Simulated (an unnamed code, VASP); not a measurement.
**Si7H18C7 (SiC wire along [111], 14 atoms a period, H-terminated): VASP beside the unnamed code**

Wanted: the spread between two codes on one cell, functional and k mesh. The cell is taken from a series of runs on this material, whose earlier steps may have relaxed, scaled, displaced or heated it; both programs get it as it stands.

Method: plane waves, with VASP 6.6.1 beside it; PBE, in the unnamed code.

**1. Set-up**

The cell holds 32 atoms: 7 Si, 7 C and 18 H. Cell: a = 12.298 Å, b = 12.818 Å, c = 7.738 Å, α = 90.0°, β = 90.0°, γ = 90.0°. Vacuum lies along a and b. The structure's axis is c.

**2. VASP: single point, PBE**

A single point takes one fixed geometry, so differences don't come from the geometry; what else differs is listed under the comparison.

Lines of VASP's logs that name or quote its potential files are left out.

The input, INCAR:

```
SYSTEM = Si7H18C7
PREC = Accurate
ENCUT = 520
EDIFF = 1E-06
NELM = 120
ISMEAR = -1
SIGMA = 0.05
LREAL = Auto
ALGO = Normal
GGA = PE
NBANDS = 60
LORBIT = 11
LWAVE = .FALSE.
LCHARG = .FALSE.
ISIF = 2
LASPH = .TRUE.
GGA_COMPAT = .FALSE.
EFERMI = MIDGAP
KPAR = 4
```

The input, POSCAR:

```
Si7H18C7
1.0
   12.2980000000      0.0000000000      0.0000000000
    0.0000000000     12.8180000000      0.0000000000
    0.0000000000      0.0000000000      7.7375585282
Si C H
7 7 18
Direct
    0.3753808550      0.4438564350      0.0053284710
    0.6245888670      0.4438564350      0.0053284710
    0.3743488945      0.5824909080      0.3359742420
    0.4999848610      0.3737076040      0.3359943800
    0.6256208275      0.5824909080      0.3359742420
    0.4999848610      0.5128970530      0.6698705770
    0.4999848610      0.6509430000      0.0053211480
    0.3766138530      0.4445337180      0.2488116290
    0.4999848610      0.6495613500      0.2488018190
    0.6233558690      0.4445337180      0.2488116290
    0.3760792360      0.5815149160      0.5795562990
    0.4999848610      0.3756128850      0.5795720610
    0.6238904860      0.5815149160      0.5795562990
    0.4999848610      0.5128706970      0.9169517800
    0.2744021760      0.6377942820      0.2720514990
    0.4999848610      0.2629726570      0.2721169090
    0.7255675460      0.6377942820      0.2720514990
    0.3027094440      0.4036106880      0.2932621590
    0.4999848610      0.7314376630      0.2932205220
    0.6972602780      0.4036106880      0.2932621590
    0.3013878730      0.5434813460      0.6265640650
    0.3730714700      0.6625954140      0.6265514440
    0.4283004500      0.3325858810      0.6265946060
    0.5716692720      0.3325858810      0.6265946060
    0.6268982520      0.6625954140      0.6265514440
    0.6985818490      0.5434813460      0.6265640650
    0.2743275400      0.4965019460      0.9406167760
    0.3724078130      0.3335500020      0.9406389050
    0.4019019770      0.7085142820      0.9405890310
    0.5980677450      0.7085142820      0.9405890310
    0.6275619090      0.3335500020      0.9406389050
    0.7256421820      0.4965019460      0.9406167760
```

The input, KPOINTS:

```
Automatic mesh
0
Gamma
1 1 11
0 0 0
```

PAW data sets: Si, C and H (PBE family, release 64).

Run with:

```
mpirun -np 4 vasp_std
```

Numbers of over 12 decimals in the logs are rounded to 6 here.

The program printed:

```text
[banner, memory and clock lines left out]
running    4 mpi-ranks, on    1 nodes
[...]
LDA part: xc-table for (Slater+PW92), standard interpolation
 POSCAR, INCAR and KPOINTS ok, starting setup
[...]
entering main loop
       N       E                     dE             d eps       ncg     rms          rms(c)
DAV:   1     0.462342868998E+03    0.46234E+03   -0.23360E+04   728   0.868E+02
DAV:   2    -0.831289790980E+02   -0.54547E+03   -0.52345E+03  1048   0.186E+02
DAV:   3    -0.181073419145E+03   -0.97944E+02   -0.97244E+02   936   0.803E+01
DAV:   4    -0.187432360531E+03   -0.63589E+01   -0.63387E+01   992   0.245E+01
[...]
DAV:  21    -0.167407541630E+03   -0.12633E-04   -0.13183E-06   784   0.323E-03    0.141E-03
DAV:  22    -0.167407545737E+03   -0.41077E-05   -0.71632E-07   648   0.220E-03    0.395E-04
DAV:  23    -0.167407546317E+03   -0.57994E-06   -0.10831E-07   760   0.977E-04
   1 F= -.16740755E+03 E0= -.16740755E+03  d E =-.106773E-20
```

From OUTCAR (step 2):

```text
  Total       -0.3630369     -0.3714348     -0.1724409      0.0000000      0.0096144      0.0000000
  in kB       -0.4768729     -0.4879041     -0.2265125      0.0000000      0.0126291      0.0000000
  external PRESSURE =      -0.3970965 kB  Pullay stress =       0.0000000 kB

 POSITION                                       TOTAL-FORCE (eV/Angst)
 -----------------------------------------------------------------------------------
      4.61643      5.68935      0.04123        -0.012261     -0.006245     -0.010756
      7.68119      5.68935      0.04123         0.012261     -0.006245     -0.010756
      4.60374      7.46637      2.59962        -0.008781      0.005645     -0.004374
      6.14881      4.79018      2.59978         0.000000     -0.011118     -0.005389
      7.69388      7.46637      2.59962         0.008781      0.005645     -0.004374
      6.14881      6.57431      5.18316         0.000000      0.000757     -0.031404
      6.14881      8.34379      0.04117         0.000000      0.013909     -0.009885
      4.63160      5.69803      1.92519         0.021391      0.005790     -0.008385
      6.14881      8.32608      1.92512         0.000000     -0.024250     -0.000807
      7.66603      5.69803      1.92519        -0.021391      0.005790     -0.008385
      4.62502      7.45386      4.48435         0.039197     -0.022770      0.001503
      6.14881      4.81461      4.48447         0.000000      0.045969     -0.000369
      7.67261      7.45386      4.48435        -0.039197     -0.022770      0.001503
      6.14881      6.57398      7.09497         0.000000      0.009921      0.002489
[...]
-----------------------------------------------------------------------------------
    total drift:                               -0.000000      0.000829     -0.003730

  FREE ENERGIE OF THE ION-ELECTRON SYSTEM (eV)
  ---------------------------------------------------
  free  energy   TOTEN  =      -167.4075463173 eV

  energy  without entropy=     -167.4075463173  energy(sigma->0) =     -167.40754632

[... 3 further parts left out ...]
[key lines of the parts left out:]
E-fermi :  -1.9494
```

**3. The unnamed code: single point, PBE**

The unnamed code runs on its PAW soft_1 files.

The same cell, functional, mesh and smearing now go to the unnamed code, which takes its cutoff from its data sets.

The input, input.yaml:

```yaml
crystal:
  lattice:
    - [12.298, 0.0, 0.0]
    - [0.0, 12.818, 0.0]
    - [0.0, 0.0, 7.7375585282]
  atoms:
    - { symbol: Si, position: [0.375380855, 0.443856435, 0.005328471] }
    - { symbol: Si, position: [0.624588867, 0.443856435, 0.005328471] }
    - { symbol: C, position: [0.376613853, 0.444533718, 0.248811629] }
    - { symbol: C, position: [0.499984861, 0.64956135, 0.248801819] }
    - { symbol: C, position: [0.623355869, 0.444533718, 0.248811629] }
    - { symbol: H, position: [0.274402176, 0.637794282, 0.272051499] }
    - { symbol: H, position: [0.499984861, 0.262972657, 0.272116909] }
    - { symbol: H, position: [0.725567546, 0.637794282, 0.272051499] }
    - { symbol: H, position: [0.302709444, 0.403610688, 0.293262159] }
    - { symbol: H, position: [0.499984861, 0.731437663, 0.293220522] }
    - { symbol: H, position: [0.697260278, 0.403610688, 0.293262159] }
    - { symbol: Si, position: [0.374348895, 0.582490908, 0.335974242] }
    - { symbol: Si, position: [0.499984861, 0.373707604, 0.33599438] }
    - { symbol: Si, position: [0.625620828, 0.582490908, 0.335974242] }
    - { symbol: C, position: [0.376079236, 0.581514916, 0.579556299] }
    - { symbol: C, position: [0.499984861, 0.375612885, 0.579572061] }
    - { symbol: C, position: [0.623890486, 0.581514916, 0.579556299] }
    - { symbol: H, position: [0.301387873, 0.543481346, 0.626564065] }
    - { symbol: H, position: [0.37307147, 0.662595414, 0.626551444] }
    - { symbol: H, position: [0.42830045, 0.332585881, 0.626594606] }
    - { symbol: H, position: [0.571669272, 0.332585881, 0.626594606] }
    - { symbol: H, position: [0.626898252, 0.662595414, 0.626551444] }
    - { symbol: H, position: [0.698581849, 0.543481346, 0.626564065] }
    - { symbol: Si, position: [0.499984861, 0.512897053, 0.669870577] }
    - { symbol: C, position: [0.499984861, 0.512870697, 0.91695178] }
    - { symbol: H, position: [0.27432754, 0.496501946, 0.940616776] }
    - { symbol: H, position: [0.372407813, 0.333550002, 0.940638905] }
    - { symbol: H, position: [0.401901977, 0.708514282, 0.940589031] }
    - { symbol: H, position: [0.598067745, 0.708514282, 0.940589031] }
    - { symbol: H, position: [0.627561909, 0.333550002, 0.940638905] }
    - { symbol: H, position: [0.725642182, 0.496501946, 0.940616776] }
    - { symbol: Si, position: [0.499984861, 0.650943, 0.005321148] }
kpoints:
  mp_grid: { grid: [1, 1, 11] }
  band_path: { path: ["Γ", Z], npoints: 90 }
scf:
  occupations: { method: fermi_dirac, width: 0.05 }
hamiltonian:
  xc: pbe
  pseudopotentials: { kind: paw, paw: { folder: soft_1 } }
output:
  dos: { e_range: [-5, 4] }
  write_potential: true
  write_density: true
  volumetric_format: npy
```

Run with:

```
dft run input.yaml --threads 4 --pin off --max-ram 16384MiB --backend cpu --events-out ev --progress --plain --runs-dir out
```

The program printed:

```text
Engine: dft, aarch64-unknown-linux-gnu
Pseudopotentials: kind: paw
Pseudopotential: Si, paw, valence charge 4, recommended cutoff 420 eV (normal), soft_1/Si.paw
Pseudopotential: C, paw, valence charge 4, recommended cutoff 420 eV (normal), soft_1/C.paw
Pseudopotential: H, paw, valence charge 1, recommended cutoff 420 eV (normal), soft_1/H.paw
Functional definition: PBE
  parameter kappa = 0.804
  parameter beta = 0.066725
  exchange = pbe_x(kappa = kappa, mu = beta*pi^2/3)
  correlation = pbe_c(beta = beta)
Crystal: 32 atoms, lattice volume = 1219.716 Å³
Basis set: ecut = 420 eV, 23815 PW (Γ)
Bands: 69, of which v1, the nominal top of the filled ones, is band 37 counted from 1 (36 counted from 0)
Symmetry: 2 space group operations
Space group: Pm (ITA 6), of the structure as read, at distance tolerance 1.1e-4 Å
k-points: 6 of 11 (time reversal used)
Non-local potential: Si, projectors of the file, l = 0: 2, l = 1: 2, l = 2: 1
Non-local potential: C, projectors of the file, l = 0: 2, l = 1: 2, l = 2: 1
Non-local potential: H, projectors of the file, l = 0: 2, l = 1: 1
PAW form: soft (Blöchl's): semilocal exchange-correlation on the pseudo side does not see the compensation charge
PAW one-centre angular grid: Si, 110 points (default); XC on 64 Gauss nodes
PAW one-centre angular grid: C, 110 points (default); XC on 64 Gauss nodes
PAW one-centre angular grid: H, 110 points (default); XC on 64 Gauss nodes
Initial density: superposition of atomic densities (neutral atoms: chi_scale 0, normalization atom)
Initial wavefunctions: pseudopotential atomic-orbital guess
Functional: x = pbe(κ = 0.804, μ = 0.219515), c = pbe(β = 0.066725)
SCF iter   1: F=—  HF=-6516.554386 eV  |F-HF|=—  |Δ(HF+E_count)|=         —  Δρ=6.30e-2  dr2=6.11e1  ethr=3.10e-3  ⟨swp⟩=9.3  Hψ=2611  notcnv=0  defer=67
preconditioner: auto → Resta (q_TF=auto, 1.710 Å⁻¹)  ε∞=1.5  [insulator: Δε(μ)=6.510 eV  Ē_g=13.478 eV  σ=0.050 eV  W_gap=1.00  n_scr=100 (ndim 8)  ℏωp=9.1 eV  f_vac=0.615  D(μ)=0.00/eV (n_scr^D=0)  ε∞_Penn≈1.5  vacuum switching on, ρ_ref=1.3e-2 e/Å³]
SCF iter   2: F=—  HF=-6498.518904 eV  |F-HF|=—  |Δ(HF+E_count)|=    1.80e1  Δρ=2.56e-2  dr2=5.60e0  ethr=3.10e-3  ⟨swp⟩=4.0  Hψ=975  notcnv=0  defer=162
SCF iter   3: F=—  HF=-6497.131391 eV  |F-HF|=—  |Δ(HF+E_count)|=    1.39e0  Δρ=9.52e-3  dr2=9.74e-1  ethr=3.10e-3  ⟨swp⟩=2.0  Hψ=660  notcnv=0  defer=162
SCF iter   4: F=—  HF=-6496.915779 eV  |F-HF|=—  |Δ(HF+E_count)|=   2.16e-1  Δρ=2.64e-3  dr2=1.19e-1  ethr=1.32e-3  ⟨swp⟩=5.8  Hψ=568  notcnv=0  defer=161
SCF iter   5: F=—  HF=-6496.888333 eV  |F-HF|=—  |Δ(HF+E_count)|=   2.74e-2  Δρ=6.57e-4  dr2=4.50e-3  ethr=1.61e-4  ⟨swp⟩=3.0  Hψ=729  notcnv=0  defer=159
SCF iter   6: F=—  HF=-6496.889631 eV  |F-HF|=—  |Δ(HF+E_count)|=   1.30e-3  Δρ=2.85e-4  dr2=1.24e-3  ethr=6.08e-6  ⟨swp⟩=2.0  Hψ=447  notcnv=0  defer=159
SCF iter   7: F=—  HF=-6496.889595 eV  |F-HF|=—  |Δ(HF+E_count)|=   3.54e-5  Δρ=5.82e-5  dr2=6.46e-5  ethr=1.68e-6  ⟨swp⟩=2.0  Hψ=468  notcnv=0  defer=159
SCF iter   8: F=—  HF=-6496.889786 eV  |F-HF|=—  |Δ(HF+E_count)|=   1.90e-4  Δρ=2.42e-5  dr2=1.02e-5  ethr=8.73e-8  ⟨swp⟩=2.0  Hψ=450  notcnv=0  defer=159
SCF iter   9: F=—  HF=-6496.889786 eV  |F-HF|=—  |Δ(HF+E_count)|=  8.37e-10  Δρ=8.33e-6  dr2=1.84e-6  ethr=1.38e-8  ⟨swp⟩=2.2  Hψ=539  notcnv=0  defer=159
SCF iter  10: F=-6496.889786 eV  HF=-6496.889786 eV  |F-HF|=6.82e-9  |Δ(HF+E_count)|=   2.50e-7  Δρ=1.65e-6  dr2=3.97e-8  ethr=1.35e-10  ⟨swp⟩=22.0  Hψ=4416  notcnv=0
SCF 1 converged in 10 iterations: F = -6496.889786 eV  dr2 = 3.97e-8
  greatest PAW one-centre occupation: 0.650 electrons in one spin orbital (limit 2), on the C atom at site 15 (counted from 0), in its partial waves of l = 0
NSCF: frozen V_eff on 91 k-points
WARN: The output density's exchange-correlation potential varies sharply where the density is thin. Do not read a vacuum level from v_tot or v_xc, or from such a field of the output density. On a cell that repeats whose density bears no net charge and no dipole along the vacuum's axis use v_es (v_loc + v_h of the components); under efield.dipole_correction with no amplitude use v_es + v_field, which holds any externa [...]
SCF converged after 10 iterations
Free energy (F): -6496.889786 eV
Harris-Foulkes:  -6496.889786 eV  (|F-HF|=6.82e-9)
Internal energy: -6496.889786 eV  (E = F + TS)
E sigma→0 (E₀):  -6496.889786 eV
Fermi energy:    -1.767356 eV
--- Per-component energies (eV) ---
  E_band       = -641.847913
  E_kinetic    = 1159.881868
  E_local      = -11305.463269  (includes V_loc(G=0)·N_el)
  E_nonlocal   = 329.621042
  E_hartree    = 5104.383146
  E_xc         = -890.710358
  E_vxc        = -954.083490  (∫ρ·V_xc dr)
  E_paw        = -4293.334864  (= ΣΔE_a)
  E_vpaw       = -80.546011  (= ΣTr[D̂ρ^β])
  E_aug_tail   = -0.018037  (compensation charges beyond the density's cutoff)
  E_ewald      = 3398.750688
  E_smearing   = -0.000000  (= −TS)
  E_closure    = 0.000000  (closes the sum)
  Σ components = -6496.889786   (vs F -6496.889786, Δ=0.00e0)
--- Band table (eV; the first three rows and the last of 6) ---
  k-point 0: bands = [... 33 lower, -5.0353, -4.6293, -4.6270, -4.1834, 0.6815, 0.7185, 0.7632, 1.4129, ... 28 higher]
  k-point 1: bands = [... 33 lower, -5.0179, -4.6278, -4.6255, -4.2099, 0.7087, 0.7470, 0.7720, 1.4145, ... 28 higher]
  k-point 2: bands = [... 33 lower, -4.9686, -4.6241, -4.6218, -4.2886, 0.7792, 0.8049, 0.8303, 1.3822, ... 28 higher]
  k-point 5: bands = [... 33 lower, -4.8793, -4.7934, -4.6073, -4.6048, 0.8067, 1.1833, 1.2335, 1.3054, ... 28 higher]
```

Elapsed: 3.4 min, on 4 threads of Arm Neoverse V1, shared host; peak memory 4.4 GiB.

**4. Differences**

Known differences besides the potentials themselves: the cutoff is 420 eV in the unnamed code and 520 eV in VASP (PREC = Accurate, projectors in real space). Total energies have different zeros and are not compared.

The two programs side by side:

| quantity | unnamed code | VASP | difference |
| --- | --- | --- | --- |
| gap on the k mesh (eV) | 4.865 | 4.864 | +0.001 |

A gap on the mesh is an upper bound, since the band edges may lie between its points.

**5. What came out**

```yaml
difference_in_gap_on_the_k_mesh_single_point_pbe: 7.5e-4 eV
```

In words: The difference in gap on the k mesh is 7.5e-4 eV (single point, PBE), within the 0.08 eV picked in this series as the mark of a large difference. VASP runs on this material, other cells and data sets included, that failed, so that no pair exists: single point, r2SCAN (timeout). Such differences can come from data sets, numerical settings and the points named under the comparisons, not from the functional's error against experiment.

[Lines on the potential files, build, host, timing and source positions are cut from VASP's logs without a mark.]

[Logs are printed without paths, hosts, clocks, repeated set-up lines and the standing remarks that a program may print on its own settings, such as how far it seeks lower states.]

[Hosts, paths, dates, database ids (printed as entryN), source tags and the programs' standing remarks are cut or masked in the printed files.]

[VASP runs that did not converge can be left out without a line of their own.]
